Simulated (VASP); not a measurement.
# BeSnP2 (R3m) in VASP: notebook, part 2 of 3

VASP 6.6.1.

## 3. Single point, r2SCAN

Contents of POSCAR:

```
BeSnP2
1.0
    1.9188530368      1.1078503173      6.3008352941
   -1.9188530368      1.1078503173      6.3008352941
    0.0000000000     -2.2157006346      6.3008352941
Be Sn P
1 1 2
Direct
    1.0068951668      0.0068951668      0.0068951668
    0.4923811480      0.4923811480      0.4923811480
    0.3622689222      0.3622689222      0.3622689222
    0.8884547630      0.8884547630      0.8884547630
```

Contents of INCAR.step1:

```
ALGO     = Normal         # electronic algorithm
EDIFF    = 1E-5           # SCF threshold, eV
ENCUT    = 660            # plane-wave cutoff, eV
GGA      = PE             # functional
GGA_COMPAT= F            
ISMEAR   = -1             # smearing method
LASPH    = T              # aspherical terms in the spheres
LCHARG   = F              # write CHGCAR
LREAL    = F              # projectors in reciprocal space
LWAVE    = T              # write WAVECAR
NBANDS   = 21             # bands
NELM     = 120            # most SCF steps
PREC     = Accurate       # precision mode
SIGMA    = 0.2            # smearing width, eV
```

Contents of INCAR.step2:

```
ALGO     = Normal         # electronic algorithm
EDIFF    = 1E-6           # SCF threshold, eV
ENCUT    = 660            # plane-wave cutoff, eV
GGA_COMPAT= F            
ISIF     = 2              # what is computed and relaxed
ISMEAR   = -1             # smearing method
ISTART   = 1            
LASPH    = T              # aspherical terms in the spheres
LCHARG   = F              # write CHGCAR
LMIXTAU  = T            
LREAL    = F              # projectors in reciprocal space
LWAVE    = F              # write WAVECAR
METAGGA  = R2SCAN         # meta-GGA
NBANDS   = 21             # bands
NELM     = 120            # most SCF steps
PREC     = Accurate       # precision mode
SIGMA    = 0.2            # smearing width, eV
```

Contents of KPOINTS:

```
k-points
0
Gamma
  6 6 6
```

Potentials or basis: VASP PAW PBE potentials, release 64 (Be, Sn_d, P).

Command:

```console
cat potpaw_PBE.64/Be/POTCAR potpaw_PBE.64/Sn_d/POTCAR potpaw_PBE.64/P/POTCAR > POTCAR
cp INCAR.step1 INCAR
mpirun -np 1 vasp_std > vasp.out
cp INCAR.step2 INCAR
mpirun -np 1 vasp_std > vasp.out
```

OUTCAR:

```text
EDIFF = 1E-6
   ENCUT = 660
   ISIF = 2
   ISMEAR = -1
   ISTART = 1
   LASPH = T
   LREAL = F
   METAGGA = R2SCAN
   NELM = 120
   PREC = Accurate

 ion  position               nearest neighbor table
   1  0.007  0.007  0.007-   4 2.24   3 2.25   3 2.25   3 2.25
   2  0.492  0.492  0.492-   3 2.46   4 2.51   4 2.51   4 2.51
   3  0.362  0.362  0.362-   1 2.25   1 2.25   1 2.25   2 2.46
   4  0.888  0.888  0.888-   1 2.24   2 2.51   2 2.51   2 2.51

  LATTYP: Found a trigonal (rhomboedric) cell.
 ALAT       =     6.6790609150
 COS(alpha) =     0.8349245026

  Lattice vectors:

 A1 = (   1.9188530368,   1.1078503173,   6.3008352941)
 A2 = (  -1.9188530368,   1.1078503173,   6.3008352941)
 A3 = (   0.0000000000,  -2.2157006346,   6.3008352941)

Analysis of symmetry for initial positions (statically):
=====================================================================
 Subroutine PRICEL returns:
 Original cell was already a primitive cell.

 Routine SETGRP: Setting up the symmetry group for a
 trigonal (rhombohedral) supercell.

 Subroutine GETGRP returns: Found  6 space group operations
 (whereof  6 operations were pure point group operations)
 out of a pool of 12 trial point group operations.

The static configuration has the point symmetry C_3v.

Analysis of symmetry for dynamics (positions and initial velocities):
=====================================================================
 Subroutine PRICEL returns:
 Original cell was already a primitive cell.

 Routine SETGRP: Setting up the symmetry group for a
 trigonal (rhombohedral) supercell.

 Subroutine GETGRP returns: Found  6 space group operations
 (whereof  6 operations were pure point group operations)
 out of a pool of 12 trial point group operations.

The dynamic configuration has the point symmetry C_3v.

 Subroutine INISYM returns: Found  6 space group operations
 (whereof  6 operations are pure point group operations),
 and found     1 'primitive' translations

----------------------------------------------------------------------------------------

                                     Primitive cell

  volume of cell :      80.3660

  direct lattice vectors                    reciprocal lattice vectors
     1.918853037  1.107850317  6.300835294     0.260572326  0.150441503  0.052903039
    -1.918853037  1.107850317  6.300835294    -0.260572326  0.150441503  0.052903039
     0.000000000 -2.215700635  6.300835294     0.000000000 -0.300883006  0.052903039

  length of vectors
     6.679060915  6.679060915  6.679060915     0.305498469  0.305498469  0.305498469

  position of ions in fractional coordinates (direct lattice)
     0.006895167  0.006895167  0.006895167
     0.492381148  0.492381148  0.492381148
     0.362268922  0.362268922  0.362268922
     0.888454763  0.888454763  0.888454763

  ion indices of the primitive-cell ions
   primitive index   ion index
                 1           1
                 2           2
                 3           3
                 4           4

----------------------------------------------------------------------------------------

 KPOINTS: k-points

Automatic generation of k-mesh.
 Grid dimensions read from file:
 generate k-points for:    6    6    6

 Generating k-lattice:

  Cartesian coordinates                     Fractional coordinates (reciprocal lattice)
     0.043428721  0.025073584  0.008817173     0.166666667  0.000000000  0.000000000
    -0.043428721  0.025073584  0.008817173     0.000000000  0.166666667  0.000000000
     0.000000000 -0.050147168  0.008817173     0.000000000  0.000000000  0.166666667

  Length of vectors
     0.050916412  0.050916412  0.050916412

  Shift w.r.t. Gamma in fractional coordinates (k-lattice)
     0.000000000  0.000000000  0.000000000

 Subroutine IBZKPT returns following result:
 ===========================================

 Found     32 irreducible k-points:

 Following reciprocal coordinates:
            Coordinates               Weight
  0.000000  0.000000  0.000000      1.000000
  0.166667  0.000000  0.000000      6.000000
  0.333333 -0.000000  0.000000      6.000000
  0.500000  0.000000 -0.000000      3.000000
  0.166667  0.166667  0.000000      6.000000
  0.333333  0.166667 -0.000000     12.000000
[... 16 lines left out ...]
  0.500000  0.500000  0.166667      6.000000
 -0.333333  0.500000  0.166667     12.000000
 [... further k-points ...]
   k-points           NKPTS =     32   k-points in BZ     NKDIM =     32   number of bands    NBANDS=     21
   number of dos      NEDOS =    301   number of ions     NIONS =      4
   total plane-waves  NPLWV = 175616
   dimension x,y,z NGX =    56 NGY =   56 NGZ =   56
   dimension x,y,z NGXF=   112 NGYF=  112 NGZF=  112
   ions per type =               1   1   2
   NGX,Y,Z   is equivalent  to a cutoff of  13.94, 13.94, 13.94 a.u.
   NGXF,Y,Z  is equivalent  to a cutoff of  27.88, 27.88, 27.88 a.u.
 SYSTEM =  unknown system
   PREC   = accura    normal or accurate (medium, high low for compatibility)
   ISTART =      1    job   : 0-new  1-cont  2-samecut
   ICHARG =      0    charge: 1-file 2-atom 10-const
   ISPIN  =      1    spin polarized calculation?
   LNONCOLLINEAR =      F non collinear calculations
   LSORBIT =      F    spin-orbit coupling
   LASPH  =      T    aspherical Exc in radial PAW
   ENCUT  =  660.0 eV  48.51 Ry    6.96 a.u.  13.99 13.99 13.99*2*pi/ulx,y,z
   NELM   =    120;   NELMIN=  2; NELMDL=  0     # of ELM steps
   EDIFF  = 0.1E-05   stopping-criterion for ELM
   LREAL  =      F    real-space projection
   EDIFFG = 0.1E-04   stopping-criterion for IOM
   NSW    =      0    number of steps for IOM
   IBRION =     -1    ionic relax: 0-MD 1-quasi-New 2-CG
   NFREE  =      0    steps in history (QN), initial steepest desc. (CG)
   ISIF   =      2    stress and relaxation
   ISYM   =      2    0-nonsym 1-usesym 2-fastsym
   POTIM  = 0.5000    time-step for ionic-motion
   TEBEG  =    0.0;   TEEND  =   0.0 temperature during run
   PSTRESS=    0.0 pullay stress
   NELECT =      26.0000    total number of electrons
   NUPDOWN=      -1.0000    fix difference up-down
   EMIN   =  10.00;   EMAX   =-10.00  energy-range for DOS
   EFERMI =   0.00;   METHOD = LEGACY
   ISMEAR =    -1;   SIGMA  =   0.20  broadening in eV -4-tet -1-fermi 0-gaus
   EFERMI_NEDOS =   21; number of points for ismear=-14 and -15
   IALGO  =     38    algorithm
   IMIX   =      4    mixing-type and parameters
     AMIX     =   0.40;   BMIX     =  1.00
     AMIX_MAG =   1.60;   BMIX_MAG =  1.00
  volume/ion in A,a.u.               =      20.09       135.58
  Fermi-wavevector in a.u.,A,eV,Ry     =   1.123851  2.123770 17.184703  1.263040
  Thomas-Fermi vector in A             =   2.260519
   LORBIT       =      0    0 simple, 1 ext, 2 COOP (PROOUT), +10 PAW based schemes
   METAGGA = R2SCAN    functional components
   LHFCALC =     F    Hartree Fock is set to
   AEXX    =    0.0000 exact exchange contribution
   IVDW    =     0    specifies the selected vdW correction
   LEPSILON=     F    determine dielectric tensor
   LRPA    =     F    only Hartree local field effects (RPA)
 non-spin polarized calculation
  energy-cutoff  :      660.00
  volume of cell :       80.37
 maximum number of plane-waves:      3114
   NGX = 27   NGY = 27   NGZ = 27

 number of electron      25.9999999 magnetization

 Free energy of the ion-electron system (eV)
  ---------------------------------------------------
  ext. energy  EPLUGINS =         0.00000000
  ---------------------------------------------------
  free energy    TOTEN  =       -47.82287157 eV

  energy without entropy =      -47.80427742  energy(sigma->0) =      -47.81357449

 E-fermi :   6.0356     XC(G=0): -10.1138

 val. band max:        5.6212543403   @ k =   0.0000   0.0000   0.0000
 cond. band min:       6.4089909536   @ k =   0.5000   0.5000  -0.0000
 fundamental gap:      0.7877366133
 Fermi energy:         6.0356222322

 k-point     1 :       0.0000    0.0000    0.0000
  band No.  band energies     occupation
      1     -16.8631      2.00000
      2     -16.8631      2.00000
      3     -16.8194      2.00000
      4     -16.7483      2.00000
      5     -16.7483      2.00000
      6      -7.9060      2.00000
[... 550 lines left out ...]
      5     -16.7488      2.00000
      6      -5.7446      2.00000
[... 13 lines left out ...]
     20      14.0828      0.00000
     21      14.4203      0.00000

 [... further k-points ...]

------------------------ aborting loop because EDIFF is reached ----------------------------------------

  FORCE on cell =-STRESS in cart. coord.  units (eV):
  Direction    XX          YY          ZZ          XY          YZ          ZX
  --------------------------------------------------------------------------------------
  -------------------------------------------------------------------------------------
  Total        0.0018450      0.0018450     -0.0188426      0.0000000      0.0000000      0.0000000
  in kB        0.0367821      0.0367821     -0.3756469      0.0000000      0.0000000      0.0000000
  external PRESSURE =      -0.1006942 kB  Pullay stress =       0.0000000 kB

 VOLUME and BASIS-vectors are now :
 -----------------------------------------------------------------------------
  energy-cutoff  :      660.00
  volume of cell :       80.37
      direct lattice vectors                 reciprocal lattice vectors
     1.918853037  1.107850317  6.300835294     0.260572326  0.150441503  0.052903039
    -1.918853037  1.107850317  6.300835294    -0.260572326  0.150441503  0.052903039
     0.000000000 -2.215700635  6.300835294     0.000000000 -0.300883006  0.052903039

 POSITION                                       TOTAL-FORCE (eV/Angst)
 -----------------------------------------------------------------------------------
      0.00000      0.00000      0.13034         0.000000     -0.000000     -0.005460
      0.00000      0.00000      9.30724         0.000000      0.000000      0.022293
      0.00000      0.00000      6.84779         0.000000      0.000000      0.011179
      0.00000      0.00000     16.79402         0.000000     -0.000000     -0.028012
 -----------------------------------------------------------------------------------
    total drift:                                0.000000     -0.000000     -0.000049

  FREE ENERGIE OF THE ION-ELECTRON SYSTEM (eV)
  ---------------------------------------------------
  free  energy   TOTEN  =       -47.8228715661 eV

  energy  without entropy=      -47.8042774194  energy(sigma->0) =      -47.81357449
```

Wall time 6.1 min (1 thread of Intel Xeon 6975P-C (Granite Rapids), shared host); peak memory 0.5 GiB.

What came out:

```yaml
Free_energy: -47.8229 eV
Pressure: 0.0 GPa
Largest_force: 0.028 eV/Å
Band_gap_on_the_k_mesh: 0.79 eV (least direct gap 1.22 eV)
```

Forces on the atoms (eV/Å):
```
Be   0.000  0.000 -0.005
Sn   0.000  0.000  0.022
P    0.000  0.000  0.011
P    0.000  0.000 -0.028
```

Caveat: the PAW data sets were made with another functional, which shifts forces and pressure a little; spin-orbit coupling is left out, which moves the levels of the heavy elements.

[end of part 2 of 3]
